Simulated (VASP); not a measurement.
Here is the system:

```xyz
2
Lattice="0.0000 2.2384 2.2384 2.2384 0.0000 2.2384 2.2384 2.2384 0.0000" Properties=species:S:1:pos:R:3 pbc="T T T"
Hf     0.0000     0.0000     0.0000
C      2.2384     2.2384     2.2384
```

All values below come from LDA (Ceperley-Alder, Perdew-Zunger), VASP's LDA PAW potentials (set 64) (plane waves; VASP). Settings: 620 eV cut-off, 14×14×14 Γ-centred mesh, first-order Methfessel-Paxton smearing of 0.10 eV, potentials Hf_pv C.

Energy and stress use the plane-wave basis of the starting cell.

Problem. The ions, cell shape and volume at an external pressure of 30.0 GPa are relaxed. What does this cell relax into?

Solution. 
```xyz
2
Lattice="0.0000 2.2179 2.2179 2.2179 0.0000 2.2179 2.2179 2.2179 0.0000" Properties=species:S:1:pos:R:3 pbc="T T T"
Hf     4.4358     4.4358     4.4358
C      2.2179     2.2179     2.2179
```
Space group Fm-3m (225), at a tolerance of 0.03 Å.

Problem. How do energy and volume change from the first to the last step?

Solution. The energy (σ→0) changes by +47.3 meV/atom and the volume by -2.7 %, in 4 ionic steps.

The compound is HfC in the rock salt structure. This run relaxes it under an external pressure of 30 GPa. Symmetry was kept, so distortions that lower it aren't found.
